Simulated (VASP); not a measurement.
# AlPd (Fd-3m) in VASP: single point with PBE

Aim: the single point of AlPd with PBE.

All numbers are computed with VASP 6.6.1; they aren't measurements. Logs are shortened: lines on timing, memory, paths and dates and some standing lists are left out, and cuts for length are marked.

### Step 1. The cell of the first run

Symmetry: Fd-3m, No. 227, cubic system. Conventional cell: a = 6.236 Å, b = 6.236 Å, c = 6.236 Å, α = 90.00°, β = 90.00°, γ = 90.00°. Al (site symmetry -43m) has 4 Al at 2.70 Å and 10 Pd at 2.70 to 3.12 Å within 3.6 Å. Within 3.6 Å of Pd (site symmetry -43m) lie 10 Al at 2.70 to 3.12 Å and 4 Pd at 2.70 Å.

The cell was generated, and may not be a known phase.

### Step 2. Single point, PBE

Input file INCAR:

```
PREC = Accurate
ENCUT = 500
EDIFF = 1E-6
ISMEAR = 0
SIGMA = 0.1
LREAL = False
LASPH = True
NELM = 120
ALGO = Normal
ISIF = 2
LWAVE = False
LCHARG = False
GGA = PE
NBANDS = 21
GGA_COMPAT = False
```

Input file KPOINTS:

```
regular mesh
0
Gamma
  6 6 6
```

Input file POSCAR:

```
AlPd
1.0
    0.0000000000      3.1177946075      3.1177946075
    3.1177946075      0.0000000000      3.1177946075
    3.1177946075      3.1177946075      0.0000000000
Al Pd
2 2
Direct
    0.7500000000      0.7500000000      0.7500000000
    0.5000000000      0.5000000000      0.5000000000
    0.0000000000      0.0000000000      0.0000000000
    0.2500000000      0.2500000000      0.2500000000
```

Potentials or basis: VASP PAW PBE potentials, release 64 (Al, Pd).

Launch:

```
cat potpaw_PBE.64/Al/POTCAR potpaw_PBE.64/Pd/POTCAR > POTCAR
mpirun -np 1 vasp_std > vasp.out
```

OUTCAR:

```text
PREC = Accurate
   ENCUT = 500
   EDIFF = 1E-6
   ISMEAR = 0
   LREAL = False
   LASPH = True
   NELM = 120
   ISIF = 2
   GGA = PE

 ion  position               nearest neighbor table
   1  0.750  0.750  0.750-   2 2.70   2 2.70   2 2.70   2 2.70   3 2.70   3 2.70   3 2.70   3 2.70
                             4 3.12   4 3.12   4 3.12   4 3.12   4 3.12   4 3.12
   2  0.500  0.500  0.500-   4 2.70   4 2.70   4 2.70   1 2.70   4 2.70   1 2.70   1 2.70   1 2.70
                             3 3.12   3 3.12   3 3.12   3 3.12   3 3.12   3 3.12
   3  0.000  0.000  0.000-   1 2.70   1 2.70   1 2.70   1 2.70   4 2.70   4 2.70   4 2.70   4 2.70
                             2 3.12   2 3.12   2 3.12   2 3.12   2 3.12   2 3.12
   4  0.250  0.250  0.250-   3 2.70   3 2.70   3 2.70   2 2.70   3 2.70   2 2.70   2 2.70   2 2.70
                             1 3.12   1 3.12   1 3.12   1 3.12   1 3.12   1 3.12

  LATTYP: Found a face centered cubic cell.
 ALAT       =     6.2355892150

  Lattice vectors:

 A1 = (   0.0000000000,   3.1177946075,   3.1177946075)
 A2 = (   3.1177946075,   0.0000000000,   3.1177946075)
 A3 = (   3.1177946075,   3.1177946075,   0.0000000000)

Analysis of symmetry for initial positions (statically):
=====================================================================
 Subroutine PRICEL returns:
 Original cell was already a primitive cell.

 Routine SETGRP: Setting up the symmetry group for a
 face centered cubic supercell.

 Subroutine GETGRP returns: Found 48 space group operations
 (whereof 24 operations were pure point group operations)
 out of a pool of 48 trial point group operations.

The static configuration has the point symmetry T_d .
 The point group associated with its full space group is O_h .

Analysis of symmetry for dynamics (positions and initial velocities):
=====================================================================
 Subroutine PRICEL returns:
 Original cell was already a primitive cell.

 Routine SETGRP: Setting up the symmetry group for a
 face centered cubic supercell.

 Subroutine GETGRP returns: Found 48 space group operations
 (whereof 24 operations were pure point group operations)
 out of a pool of 48 trial point group operations.

The dynamic configuration has the point symmetry T_d .
 The point group associated with its full space group is O_h .

 Subroutine INISYM returns: Found 48 space group operations
 (whereof 24 operations are pure point group operations),
 and found     1 'primitive' translations

----------------------------------------------------------------------------------------

                                     Primitive cell

  volume of cell :      60.6139

  direct lattice vectors                    reciprocal lattice vectors
     0.000000000  3.117794608  3.117794608    -0.160369769  0.160369769  0.160369769
     3.117794608  0.000000000  3.117794608     0.160369769 -0.160369769  0.160369769
     3.117794608  3.117794608  0.000000000     0.160369769  0.160369769 -0.160369769

  length of vectors
     4.409227419  4.409227419  4.409227419     0.277768587  0.277768587  0.277768587

  position of ions in fractional coordinates (direct lattice)
     0.750000000  0.750000000  0.750000000
     0.500000000  0.500000000  0.500000000
     0.000000000  0.000000000  0.000000000
     0.250000000  0.250000000  0.250000000

  ion indices of the primitive-cell ions
   primitive index   ion index
                 1           1
                 2           2
                 3           3
                 4           4

----------------------------------------------------------------------------------------

 KPOINTS: regular mesh

Automatic generation of k-mesh.
 Grid dimensions read from file:
 generate k-points for:    6    6    6

 Generating k-lattice:

  Cartesian coordinates                     Fractional coordinates (reciprocal lattice)
    -0.026728295  0.026728295  0.026728295     0.166666667  0.000000000  0.000000000
     0.026728295 -0.026728295  0.026728295     0.000000000  0.166666667  0.000000000
     0.026728295  0.026728295 -0.026728295     0.000000000  0.000000000  0.166666667

  Length of vectors
     0.046294765  0.046294765  0.046294765

  Shift w.r.t. Gamma in fractional coordinates (k-lattice)
     0.000000000  0.000000000  0.000000000

 Subroutine IBZKPT returns following result:
 ===========================================

 Found     16 irreducible k-points:

 Following reciprocal coordinates:
            Coordinates               Weight
  0.000000  0.000000  0.000000      1.000000
  0.166667  0.000000  0.000000      8.000000
  0.333333  0.000000  0.000000      8.000000
  0.500000  0.000000  0.000000      4.000000
  0.166667  0.166667  0.000000      6.000000
  0.333333  0.166667  0.000000     24.000000
[... 8 lines left out ...]
 -0.333333  0.333333  0.166667     24.000000
 -0.333333  0.500000  0.166667     12.000000
   k-points           NKPTS =     16   k-points in BZ     NKDIM =     16   number of bands    NBANDS=     21
   number of dos      NEDOS =    301   number of ions     NIONS =      4
   total plane-waves  NPLWV =  32768
   dimension x,y,z NGX =    32 NGY =   32 NGZ =   32
   dimension x,y,z NGXF=    64 NGYF=   64 NGZF=   64
   ions per type =               2   2
   NGX,Y,Z   is equivalent  to a cutoff of  12.07, 12.07, 12.07 a.u.
   NGXF,Y,Z  is equivalent  to a cutoff of  24.13, 24.13, 24.13 a.u.
 SYSTEM =  unknown system
   PREC   = accura    normal or accurate (medium, high low for compatibility)
   ISTART =      0    job   : 0-new  1-cont  2-samecut
   ICHARG =      2    charge: 1-file 2-atom 10-const
   ISPIN  =      1    spin polarized calculation?
   LNONCOLLINEAR =      F non collinear calculations
   LSORBIT =      F    spin-orbit coupling
   LASPH  =      T    aspherical Exc in radial PAW
   ENCUT  =  500.0 eV  36.75 Ry    6.06 a.u.   8.04  8.04  8.04*2*pi/ulx,y,z
   NELM   =    120;   NELMIN=  2; NELMDL= -5     # of ELM steps
   EDIFF  = 0.1E-05   stopping-criterion for ELM
   LREAL  =      F    real-space projection
[... 7 lines left out ...]
   TEBEG  =    0.0;   TEEND  =   0.0 temperature during run
   PSTRESS=    0.0 pullay stress
   NELECT =      26.0000    total number of electrons
   NUPDOWN=      -1.0000    fix difference up-down
   EMIN   =  10.00;   EMAX   =-10.00  energy-range for DOS
   EFERMI =   0.00;   METHOD = LEGACY
   ISMEAR =     0;   SIGMA  =   0.10  broadening in eV -4-tet -1-fermi 0-gaus
   EFERMI_NEDOS =   21; number of points for ismear=-14 and -15
   IALGO  =     38    algorithm
   IMIX   =      4    mixing-type and parameters
     AMIX     =   0.40;   BMIX     =  1.00
     AMIX_MAG =   1.60;   BMIX_MAG =  1.00
  volume/ion in A,a.u.               =      15.15       102.26
  Fermi-wavevector in a.u.,A,eV,Ry     =   1.234644  2.333139 20.739987  1.524346
  Thomas-Fermi vector in A             =   2.369326
   LORBIT       =      0    0 simple, 1 ext, 2 COOP (PROOUT), +10 PAW based schemes
   GGA     = PE    functional components
   LHFCALC =     F    Hartree Fock is set to
   AEXX    =    0.0000 exact exchange contribution
   IVDW    =     0    specifies the selected vdW correction
   LEPSILON=     F    determine dielectric tensor
   LRPA    =     F    only Hartree local field effects (RPA)
 non-spin polarized calculation
 Gauss-broadening in eV      SIGMA  =   0.10
  energy-cutoff  :      500.00
  volume of cell :       60.61
 maximum number of plane-waves:      1572
   NGX = 17   NGY = 17   NGZ = 17

 number of electron      25.9999996 magnetization

 Free energy of the ion-electron system (eV)
  ---------------------------------------------------
  ext. energy  EPLUGINS =         0.00000000
  ---------------------------------------------------
  free energy    TOTEN  =       -20.00736226 eV

  energy without entropy =      -19.99998772  energy(sigma->0) =      -20.00367499

 E-fermi :   9.6144     XC(G=0): -11.7510

 val. band max:        9.4692503243   @ k =  -0.3333   0.1667   0.0000
 cond. band min:       9.6366824483   @ k =   0.5000   0.1667   0.0000
 fundamental gap:      0.1674321239
 Fermi energy:         9.6143763219

 k-point     1 :       0.0000    0.0000    0.0000
  band No.  band energies     occupation
      1      -0.5368      2.00000
      2       5.1436      2.00000
      3       5.1436      2.00000
      4       5.1761      2.00000
      5       5.1761      2.00000
      6       5.1761      2.00000
[... 13 lines left out ...]
     20      16.0482      0.00000
     21      16.0482      0.00000

 k-point     2 :       0.1667    0.0000    0.0000
  band No.  band energies     occupation
      1      -0.2030      2.00000
      2       4.8219      2.00000
      3       4.8219      2.00000
      4       5.0912      2.00000
      5       5.5563      2.00000
      6       5.5745      2.00000
[... 13 lines left out ...]
     20      15.7195      0.00000
     21      15.7195      0.00000

 k-point     3 :       0.3333    0.0000    0.0000
  band No.  band energies     occupation
      1       0.7411      2.00000
      2       3.9242      2.00000
      3       4.6828      2.00000
      4       4.6828      2.00000
      5       5.4460      2.00000
      6       5.5322      2.00000
[... 13 lines left out ...]
     20      16.5718      0.00000
     21      16.5718      0.00000
[... 265 lines left out ...]
 k-point    15 :      -0.3333    0.3333    0.1667
  band No.  band energies     occupation
      1       2.2494      2.00000
      2       2.9893      2.00000
      3       4.2960      2.00000
      4       5.0196      2.00000
      5       5.5215      2.00000
      6       5.6713      2.00000
[... 13 lines left out ...]
     20      18.2771      0.00000
     21      19.5178      0.00000

 k-point    16 :      -0.3333    0.5000    0.1667
  band No.  band energies     occupation
      1       2.6412      2.00000
      2       2.6412      2.00000
      3       4.9454      2.00000
      4       4.9454      2.00000
      5       5.5316      2.00000
      6       5.5316      2.00000
[... 13 lines left out ...]
     20      18.2462      0.00000
     21      19.9909      0.00000

------------------------ aborting loop because EDIFF is reached ----------------------------------------

  FORCE on cell =-STRESS in cart. coord.  units (eV):
  Direction    XX          YY          ZZ          XY          YZ          ZX
  --------------------------------------------------------------------------------------
  -------------------------------------------------------------------------------------
  Total       -0.1069925     -0.1069925     -0.1069925      0.0000000      0.0000000      0.0000000
  in kB       -2.8280788     -2.8280788     -2.8280788      0.0000000      0.0000000      0.0000000
  external PRESSURE =      -2.8280788 kB  Pullay stress =       0.0000000 kB

 VOLUME and BASIS-vectors are now :
 -----------------------------------------------------------------------------
  energy-cutoff  :      500.00
  volume of cell :       60.61
      direct lattice vectors                 reciprocal lattice vectors
     0.000000000  3.117794608  3.117794608    -0.160369769  0.160369769  0.160369769
     3.117794608  0.000000000  3.117794608     0.160369769 -0.160369769  0.160369769
     3.117794608  3.117794608  0.000000000     0.160369769  0.160369769 -0.160369769

 POSITION                                       TOTAL-FORCE (eV/Angst)
 -----------------------------------------------------------------------------------
      4.67669      4.67669      4.67669        -0.000000      0.000000     -0.000000
      3.11779      3.11779      3.11779        -0.000000      0.000000     -0.000000
      0.00000      0.00000      0.00000         0.000000      0.000000      0.000000
      1.55890      1.55890      1.55890        -0.000000     -0.000000     -0.000000
 -----------------------------------------------------------------------------------
    total drift:                                0.000000      0.000000      0.000000

  FREE ENERGIE OF THE ION-ELECTRON SYSTEM (eV)
  ---------------------------------------------------
  free  energy   TOTEN  =       -20.0073622611 eV

  energy  without entropy=      -19.9999877218  energy(sigma->0) =      -20.00367499
```

Run time: 16 s. Hardware: 1 thread of Intel Xeon 8481C, shared host; peak memory 0.18 GiB.

Results:

```yaml
Free_energy: -20.0074 eV
Pressure: -0.3 GPa
Band_gap_on_the_k_mesh: zero (bands 13 and 14 overlap by 3.60 eV)
```

Levels at points of the mesh, in eV from the Fermi level:
| k point | band 8 | band 9 | band 10 | band 11 | band 12 | band 13 | band 14 | band 15 | band 16 | band 17 |
| --- | --- | --- | --- | --- | --- | --- | --- | --- | --- | --- |
| (0.00, 0.00, 0.00) | -3.54 | -3.54 | -1.62 | -1.62 | 1.80 | 1.80 | 1.80 | 2.58 | 4.16 | 4.16 |
| (0.50, 0.00, 0.00) | -2.51 | -2.51 | -2.07 | -2.07 | -1.91 | 1.14 | 1.98 | 1.98 | 2.26 | 2.26 |
| (0.50, 0.50, 0.00) | -3.03 | -2.51 | -2.51 | -2.01 | -2.01 | -1.71 | -1.71 | 1.83 | 1.83 | 8.11 |

The gap in the log of VASP goes by the Fermi energy; the results here count the filled bands.